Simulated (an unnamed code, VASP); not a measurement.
# Cross-check of Ge2MoN4 (MoGe2N4, 3 layers, AA') between VASP and the unnamed code, part 3 of 3

Aim: how closely do two programs agree when they are given the same cell, functional and k mesh? Of the first pair: The structure shown is the start of the unnamed-code relaxation below; VASP solves that cell, so the two are compared at the walk's first step.

VASP 6.6.1 and the unnamed code.

So far. Step 4 (Comparison): The forces differ by 22 meV/Å r.m.s., which is 4.1 % of the r.m.s. force of 0.529 eV/Å (both taken over all components). Where the cell holds vacuum, a pressure given here is an average over it and none of the material. Step 5 (unnamed code: relaxation, PBE with D3(BJ)): This is the run of step 2 again, met here at its other cell.

### Step 6. VASP: single point, PBE with D3(BJ), relaxed cell, pair 2

Level of this step: PBE with D3(BJ), no spin polarisation; plane waves and PAW (N, Ge_d, Mo_sv) (VASP).

The same cell, functional, mesh and smearing now go to VASP, with its own data sets.

File INCAR:

```
SYSTEM = Ge2MoN4
PREC = Accurate
ENCUT = 520
EDIFF = 1E-06
NELM = 120
ISMEAR = -1
SIGMA = 0.05
LREAL = .FALSE.
ALGO = Normal
GGA = PE
IVDW = 12
NBANDS = 115
LASPH = .TRUE.
LORBIT = 11
LWAVE = .FALSE.
LCHARG = .FALSE.
ISIF = 2
LDIPOL = .TRUE.
IDIPOL = 3
DIPOL = 0.5 0.5 0.5
LVHAR = .TRUE.
GGA_COMPAT = .FALSE.
EFERMI = MIDGAP
NELMDL = -8
KPAR = 4
```

File POSCAR:

```
Ge2MoN4
1.0
    2.9978475802      0.0000000000      0.0000000000
   -1.4989237901      2.5962121611      0.0000000000
    0.0000000000      0.0000000000     86.4272900365
N Ge Mo
12 6 3
Direct
    0.0000000000      0.0000000000      0.3390394425
    0.3333333333      0.6666666667      0.3681118956
    0.3333333333      0.6666666667      0.3961960299
    0.0000000000      0.0000000000      0.4251471614
    0.3333333333      0.6666666667      0.4570117106
    0.0000000000      0.0000000000      0.4859609815
    0.0000000000      0.0000000000      0.5140390185
    0.3333333333      0.6666666667      0.5429882894
    0.0000000000      0.0000000000      0.5748528386
    0.3333333333      0.6666666667      0.6038039701
    0.3333333333      0.6666666667      0.6318881044
    0.0000000000      0.0000000000      0.6609605575
    0.3333333333      0.6666666667      0.3464137491
    0.3333333333      0.6666666667      0.4178775402
    0.0000000000      0.0000000000      0.4642810736
    0.0000000000      0.0000000000      0.5357189264
    0.3333333333      0.6666666667      0.5821224598
    0.3333333333      0.6666666667      0.6535862509
    0.0000000000      0.0000000000      0.3821557211
    0.3333333333      0.6666666667      0.5000000000
    0.0000000000      0.0000000000      0.6178442789
```

File KPOINTS:

```
Automatic mesh
0
Gamma
11 11 1
0 0 0
```

Potentials, in the order of the species: N, Ge_d and Mo_sv (PBE family, release 64).

Run with:

```
> mpirun -np 4 vasp_std
```

The program printed:

```text
[banner, memory and clock lines left out]
running    4 mpi-ranks, on    1 nodes
[...]
[... a notice as in an earlier step ...]

 LDA part: xc-table for (Slater+PW92), standard interpolation
 [... a notice as in an earlier step ...]

 POSCAR, INCAR and KPOINTS ok, starting setup
[...]
entering main loop
       N       E                     dE             d eps       ncg     rms          rms(c)
DAV:   1     0.316764884539E+04    0.31676E+04   -0.86599E+04  5603   0.257E+03
DAV:   2     0.431792439660E+03   -0.27359E+04   -0.25834E+04  4336   0.872E+02
DAV:   3    -0.134039222630E+03   -0.56583E+03   -0.55235E+03  4640   0.262E+02
DAV:   4    -0.189412513595E+03   -0.55373E+02   -0.54293E+02  4336   0.959E+01
[...]
DAV:  28    -0.164425862411E+03   -0.35297E-05   -0.61358E-08  2490   0.200E-03    0.151E-04
DAV:  29    -0.164425863908E+03   -0.14970E-05   -0.28478E-08  2397   0.106E-03    0.834E-05
DAV:  30    -0.164425864447E+03   -0.53899E-06   -0.89087E-09  2277   0.539E-04
   1 F= -.17011875E+03 E0= -.17011875E+03  d E =-.102250E-05
```

Hardware: 4 MPI ranks of AMD EPYC 7R43 (Zen 3), shared host.

OUTCAR, selected parts (step 6):

```text
 Edisp (eV)   -5.69289

  Total      -0.29853    -0.29853    -0.37099     0.00000     0.00000    -0.00000
  in kB      -0.71105    -0.71105    -0.88363     0.00000     0.00000    -0.00000
  external pressure =       -0.77 kB  Pullay stress =        0.00 kB

 POSITION                                       TOTAL-FORCE (eV/Angst)
 -----------------------------------------------------------------------------------
      0.00000      0.00000     29.30226        -0.000000     -0.000000      0.040537
     -0.00000      1.73081     31.81491        -0.000000      0.000000     -0.046645
     -0.00000      1.73081     34.24215         0.000000      0.000000      0.047131
      0.00000      0.00000     36.74432        -0.000000      0.000000     -0.041282
     -0.00000      1.73081     39.49828         0.000000      0.000000      0.041883
      0.00000      0.00000     42.00029        -0.000000      0.000000     -0.047326
      0.00000      0.00000     44.42700        -0.000000     -0.000000      0.047326
     -0.00000      1.73081     46.92901         0.000000     -0.000000     -0.041883
      0.00000      0.00000     49.68297         0.000000      0.000000      0.041282
     -0.00000      1.73081     52.18514        -0.000000      0.000000     -0.047131
     -0.00000      1.73081     54.61238        -0.000000     -0.000000      0.046645
      0.00000      0.00000     57.12503        -0.000000      0.000000     -0.040537
     -0.00000      1.73081     29.93960        -0.000000      0.000000     -0.023539
     -0.00000      1.73081     36.11602        -0.000000      0.000000      0.021710
[...]
-----------------------------------------------------------------------------------
    total drift:                                0.000002     -0.000001     -0.000000

  FREE ENERGIE OF THE ION-ELECTRON SYSTEM (eV)
  ---------------------------------------------------
  free  energy   TOTEN  =      -170.1187544075 eV

  energy  without entropy=     -170.1187533850  energy(sigma->0) =     -170.11875390

[... 1 part as in an earlier step ...]

[... 2 further parts left out ...]
[key lines of the parts left out:]
E-fermi :  -0.2399
```

### Step 7. Comparison

Compared:

| quantity | unnamed code | VASP | difference |
| --- | --- | --- | --- |
| gap on the k mesh (eV) | 1.197 | 1.200 | -0.003 |

Forces on 7 of the 21 atoms, those with the largest forces and the largest differences (eV/Å; atoms numbered as in POSCAR):

| atom | unnamed code x, y, z | VASP x, y, z |
| --- | --- | --- |
| N2 | 0.000, 0.000, 0.000 | 0.000, 0.000, -0.047 |
| N3 | 0.000, 0.000, 0.000 | 0.000, 0.000, 0.047 |
| N5 | 0.000, 0.000, 0.001 | 0.000, 0.000, 0.042 |
| N6 | 0.000, 0.000, 0.000 | 0.000, 0.000, -0.047 |
| N7 | 0.000, 0.000, 0.000 | 0.000, 0.000, 0.047 |
| N10 | 0.000, 0.000, 0.000 | 0.000, 0.000, -0.047 |
| N11 | 0.000, 0.000, 0.000 | 0.000, 0.000, 0.047 |

The forces differ by 21 meV/Å r.m.s., where the r.m.s. force is 0.000 eV/Å in the unnamed code and 0.021 eV/Å in VASP: the atoms lie near their places of rest in the unnamed code, so a percentage would say little (all taken over all components). A gap on the mesh is an upper bound, since the band edges may lie between its points. Where the cell holds vacuum, a pressure given here is an average over it and none of the material.

### Step 8. Results

```yaml
r_m_s_force_difference_single_point_pbe_with_d3_bj_start_cell_pair_1: 4.1 % of the r.m.s. force
r_m_s_force_difference_single_point_pbe_with_d3_bj_relaxed_cell_pair_2: 21 meV/Å
```

The r.m.s. force difference is 21 meV/Å (single point, PBE with D3(BJ), relaxed cell, pair 2), beyond the 12 meV/Å picked in this series as the mark of a large difference. What causes the difference of the single point, PBE with D3(BJ), start cell, pair 1 pair stays open here. What causes the difference of the single point, PBE with D3(BJ), relaxed cell, pair 2 pair stays open here. How closely two codes agree says nothing of how well the functional describes the real material.

[Lines on the potential files, build, host, timing and source positions are cut from VASP's logs without a mark.]

[Logs are printed without paths, hosts, clocks, repeated set-up lines and the standing remarks that a program may print on its own settings, such as how far it seeks lower states.]

[Hosts, paths, dates, database ids (printed as entryN), source tags and the programs' standing remarks are cut or masked in the printed files.]

[VASP runs that did not converge can be left out without a line of their own.]
